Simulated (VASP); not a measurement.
# LuSi2 (P6/mmm) in VASP: single point with PBEsol

Aim: the single point of LuSi2 with PBEsol.

All numbers are computed with VASP 6.6.1; they aren't measurements. Logs are shortened: lines on timing, memory, paths and dates and some standing lists are left out, and cuts for length are marked.

## 1. The cell of the first run

Symmetry: P6/mmm, No. 191, hexagonal system. The conventional cell has a = 4.058 Å, b = 4.058 Å, c = 3.688 Å, α = 90.00°, β = 90.00°, γ = 120.00°. Lu (site symmetry 6/mmm) has 12 Si at 2.98 Å and 2 Lu at 3.69 Å within 3.9 Å. Si (site symmetry -6m2) has 3 Si at 2.34 Å and 6 Lu at 2.98 Å within 3.1 Å.

## 2. Single point, PBEsol

INCAR reads:

```
SYSTEM = LuSi2
PREC = Accurate
ENCUT = 600
EDIFF = 1E-6
ISMEAR = 0
SIGMA = 0.05
LREAL = .False.
LASPH = .True.
NELM = 120
ALGO = Normal
ISIF = 2
LWAVE = .False.
LCHARG = .True.
GGA = PS
LELF = .True.
LVHAR = .True.
NBANDS = 24
GGA_COMPAT = .False.
```

KPOINTS reads:

```
Automatic mesh
0
Gamma
  9 9 8
  0 0 0
```

POSCAR reads:

```
LuSi2
1.0
    4.0580064374      0.0000000000      0.0000000000
   -2.0290032187      3.5143366635      0.0000000000
    0.0000000000      0.0000000000      3.6881624431
Lu Si
1 2
Direct
    0.0000000000      0.0000000000      0.0000000000
    0.3333333333      0.6666666667      0.5000000000
    0.6666666667      0.3333333333      0.5000000000
```

Potentials or basis: VASP PAW PBE potentials, release 64 (Lu, Si).

On the command line:

```bash
cat potpaw_PBE.64/Lu/POTCAR potpaw_PBE.64/Si/POTCAR > POTCAR
mpirun -np 1 vasp_std > vasp.out
```

OUTCAR:

```text
SYSTEM = LuSi2
   PREC = Accurate
   ENCUT = 600
   EDIFF = 1E-6
   ISMEAR = 0
   LREAL = .False.
   LASPH = .True.
   NELM = 120
   ISIF = 2
   GGA = PS

 ion  position               nearest neighbor table
   1  0.000  0.000  0.000-   2 2.98   3 2.98   2 2.98   3 2.98   2 2.98   2 2.98   3 2.98   3 2.98
                             3 2.98   3 2.98   2 2.98   2 2.98
   2  0.333  0.667  0.500-   3 2.34   3 2.34   3 2.34   1 2.98   1 2.98   1 2.98   1 2.98   1 2.98
                             1 2.98
   3  0.667  0.333  0.500-   2 2.34   2 2.34   2 2.34   1 2.98   1 2.98   1 2.98   1 2.98   1 2.98
                             1 2.98

  LATTYP: Found a hexagonal cell.
 ALAT       =     4.0580064374
 C/A-ratio  =     0.9088606684

  Lattice vectors:

 A1 = (   4.0580064374,   0.0000000000,   0.0000000000)
 A2 = (  -2.0290032187,   3.5143366635,   0.0000000000)
 A3 = (   0.0000000000,   0.0000000000,   3.6881624431)

Analysis of symmetry for initial positions (statically):
=====================================================================
 Subroutine PRICEL returns:
 Original cell was already a primitive cell.

 Routine SETGRP: Setting up the symmetry group for a
 hexagonal supercell.

 Subroutine GETGRP returns: Found 24 space group operations
 (whereof 24 operations were pure point group operations)
 out of a pool of 24 trial point group operations.

The static configuration has the point symmetry D_6h.

Analysis of symmetry for dynamics (positions and initial velocities):
=====================================================================
 Subroutine PRICEL returns:
 Original cell was already a primitive cell.

 Routine SETGRP: Setting up the symmetry group for a
 hexagonal supercell.

 Subroutine GETGRP returns: Found 24 space group operations
 (whereof 24 operations were pure point group operations)
 out of a pool of 24 trial point group operations.

The dynamic configuration has the point symmetry D_6h.

 Subroutine INISYM returns: Found 24 space group operations
 (whereof 24 operations are pure point group operations),
 and found     1 'primitive' translations

----------------------------------------------------------------------------------------

                                     Primitive cell

  volume of cell :      52.5976

[... 86 lines left out ...]
   LSORBIT =      F    spin-orbit coupling
   LASPH  =      T    aspherical Exc in radial PAW
   ENCUT  =  600.0 eV  44.10 Ry    6.64 a.u.   8.10  8.10  7.37*2*pi/ulx,y,z
   NELM   =    120;   NELMIN=  2; NELMDL= -5     # of ELM steps
   EDIFF  = 0.1E-05   stopping-criterion for ELM
   LREAL  =      F    real-space projection
   EDIFFG = 0.1E-04   stopping-criterion for IOM
   NSW    =      0    number of steps for IOM
   IBRION =     -1    ionic relax: 0-MD 1-quasi-New 2-CG
   NFREE  =      0    steps in history (QN), initial steepest desc. (CG)
   ISIF   =      2    stress and relaxation
   ISYM   =      2    0-nonsym 1-usesym 2-fastsym
   POTIM  = 0.5000    time-step for ionic-motion
   TEBEG  =    0.0;   TEEND  =   0.0 temperature during run
   PSTRESS=    0.0 pullay stress
   NELECT =      33.0000    total number of electrons
   NUPDOWN=      -1.0000    fix difference up-down
   EMIN   =  10.00;   EMAX   =-10.00  energy-range for DOS
   EFERMI =   0.00;   METHOD = LEGACY
   ISMEAR =     0;   SIGMA  =   0.05  broadening in eV -4-tet -1-fermi 0-gaus
   EFERMI_NEDOS =   21; number of points for ismear=-14 and -15
   IALGO  =     38    algorithm
   IMIX   =      4    mixing-type and parameters
     AMIX     =   0.40;   BMIX     =  1.00
     AMIX_MAG =   1.60;   BMIX_MAG =  1.00
  volume/ion in A,a.u.               =      17.53       118.32
  Fermi-wavevector in a.u.,A,eV,Ry     =   1.401492  2.648437 26.724306  1.964181
  Thomas-Fermi vector in A             =   2.524348
   LORBIT       =      0    0 simple, 1 ext, 2 COOP (PROOUT), +10 PAW based schemes
   GGA     = PS    functional components
   LHFCALC =     F    Hartree Fock is set to
   AEXX    =    0.0000 exact exchange contribution
   IVDW    =     0    specifies the selected vdW correction
   LEPSILON=     F    determine dielectric tensor
   LRPA    =     F    only Hartree local field effects (RPA)
 non-spin polarized calculation
 Gauss-broadening in eV      SIGMA  =   0.05
  energy-cutoff  :      600.00
  volume of cell :       52.60
 maximum number of plane-waves:      1770
   NGX = 17   NGY = 17   NGZ = 15

 number of electron      33.0000009 magnetization

 Free energy of the ion-electron system (eV)
  ---------------------------------------------------
  ext. energy  EPLUGINS =         0.00000000
  ---------------------------------------------------
  free energy    TOTEN  =       -17.93839030 eV

  energy without entropy =      -17.93665924  energy(sigma->0) =      -17.93752477

 E-fermi :   6.9925     XC(G=0): -11.4548

 val. band max:        6.9504930180   @ k =   0.2222   0.1111   0.2500
 cond. band min:       7.0010340469   @ k =   0.2222   0.1111   0.3750
 fundamental gap:      0.0505410289
 Fermi energy:         6.9924822576

 k-point     1 :       0.0000    0.0000    0.0000
  band No.  band energies     occupation
      1     -49.2364      2.00000
      2     -19.9338      2.00000
      3     -19.9338      2.00000
      4     -19.8515      2.00000
      5      -5.6322      2.00000
      6       1.8470      2.00000
[... 637 lines left out ...]
     23      13.6456      0.00000
     24      14.2466      0.00000

 [... further k-points ...]

------------------------ aborting loop because EDIFF is reached ----------------------------------------

  FORCE on cell =-STRESS in cart. coord.  units (eV):
  Direction    XX          YY          ZZ          XY          YZ          ZX
  --------------------------------------------------------------------------------------
  -------------------------------------------------------------------------------------
  Total        0.1435620      0.1435620      0.1618656      0.0000000     -0.0000000      0.0000000
  in kB        4.3730443      4.3730443      4.9305898      0.0000000     -0.0000000      0.0000000
  external PRESSURE =       4.5588928 kB  Pullay stress =       0.0000000 kB

 VOLUME and BASIS-vectors are now :
 -----------------------------------------------------------------------------
  energy-cutoff  :      600.00
  volume of cell :       52.60
      direct lattice vectors                 reciprocal lattice vectors
     4.058006437  0.000000000  0.000000000     0.246426420  0.142274360  0.000000000
    -2.029003219  3.514336663  0.000000000     0.000000000  0.284548720  0.000000000
     0.000000000  0.000000000  3.688162443     0.000000000  0.000000000  0.271137732

 POSITION                                       TOTAL-FORCE (eV/Angst)
 -----------------------------------------------------------------------------------
      0.00000      0.00000      0.00000        -0.000000      0.000000     -0.000000
     -0.00000      2.34289      1.84408        -0.000000     -0.000000     -0.000000
      2.02900      1.17145      1.84408         0.000000      0.000000      0.000000
 -----------------------------------------------------------------------------------
    total drift:                                0.000000     -0.000000      0.000000

  FREE ENERGIE OF THE ION-ELECTRON SYSTEM (eV)
  ---------------------------------------------------
  free  energy   TOTEN  =       -17.9383902957 eV

  energy  without entropy=      -17.9366592424  energy(sigma->0) =      -17.93752477
```

OSZICAR:

```text
N       E                     dE             d eps       ncg     rms          rms(c)
DAV:   1     0.149687916825E+03    0.14969E+03   -0.14004E+04  4032   0.444E+03
DAV:   2    -0.658765371187E+01   -0.15628E+03   -0.14819E+03  3472   0.506E+02
DAV:   3    -0.178934485080E+02   -0.11306E+02   -0.11092E+02  3472   0.816E+01
DAV:   4    -0.183256567097E+02   -0.43221E+00   -0.43095E+00  3944   0.147E+01
DAV:   5    -0.183405254902E+02   -0.14869E-01   -0.14865E-01  3960   0.266E+00    0.765E+00
DAV:   6    -0.179992080087E+02    0.34132E+00   -0.86580E-01  4816   0.301E+01    0.415E+00
DAV:   7    -0.179442729992E+02    0.54935E-01   -0.23036E-01  4040   0.422E+00    0.124E+00
DAV:   8    -0.179385854875E+02    0.56875E-02   -0.24391E-02  4584   0.119E+00    0.213E-01
DAV:   9    -0.179383805062E+02    0.20498E-03   -0.13026E-03  4368   0.385E-01    0.104E-01
DAV:  10    -0.179383970316E+02   -0.16525E-04   -0.28644E-04  4448   0.231E-01    0.272E-02
DAV:  11    -0.179383904680E+02    0.65636E-05   -0.35100E-05  4416   0.644E-02    0.150E-02
DAV:  12    -0.179383902957E+02    0.17240E-06   -0.41993E-06  4384   0.296E-02
   1 F= -.17938390E+02 E0= -.17937525E+02  d E =-.173105E-02
```

stdout:

```text
POSCAR found type information on POSCAR LuSi
 POSCAR found :  2 types and       3 ions
 scaLAPACK will be used
 -----------------------------------------------------------------------------
|                                                                             |
|                                                                             |
|     You enforced a specific xc type in the INCAR file but a different       |
|     I HOPE YOU KNOW WHAT YOU ARE DOING!                                     |
|                                                                             |
 -----------------------------------------------------------------------------

 LDA part: xc-table for (Slater+PW92), standard interpolation
 POSCAR, INCAR and KPOINTS ok, starting setup
 FFT: planning ... GRIDC
 FFT: planning ... GRID_SOFT
 FFT: planning ... GRID
 WAVECAR not read
 entering main loop
```

Wall time 72 s (1 thread of Intel Xeon 8481C, shared host); peak memory 0.25 GiB.

Results:

| Quantity | Value |
| --- | --- |
| Free energy | -17.9384 eV |
| Pressure | 0.5 GPa |
| Band gap on the k mesh | zero (an odd number of electrons rules out a gap without spin polarisation) |

Levels at points of the mesh, in eV from the Fermi level:
| k point | band 12 | band 13 | band 14 | band 15 | band 16 | band 17 | band 18 | band 19 | band 20 | band 21 |
| --- | --- | --- | --- | --- | --- | --- | --- | --- | --- | --- |
| (0.00, 0.00, 0.00) | -5.05 | -3.77 | -3.77 | -1.56 | -1.40 | -1.31 | 0.91 | 0.91 | 3.10 | 3.10 |
| (0.00, 0.00, 0.50) | -5.04 | -5.04 | -2.38 | -2.38 | -1.45 | -1.45 | 0.11 | 0.49 | 0.49 | 2.34 |

Caveat: the PAW data sets were made with another functional, which shifts forces and pressure a little; spin-orbit coupling is left out, which moves the levels of the heavy elements; an odd number of electrons without spin polarisation forces a metal; a magnetic or distorted state may lie lower.

The gap in the log of VASP goes by the Fermi energy; the results here count the filled bands.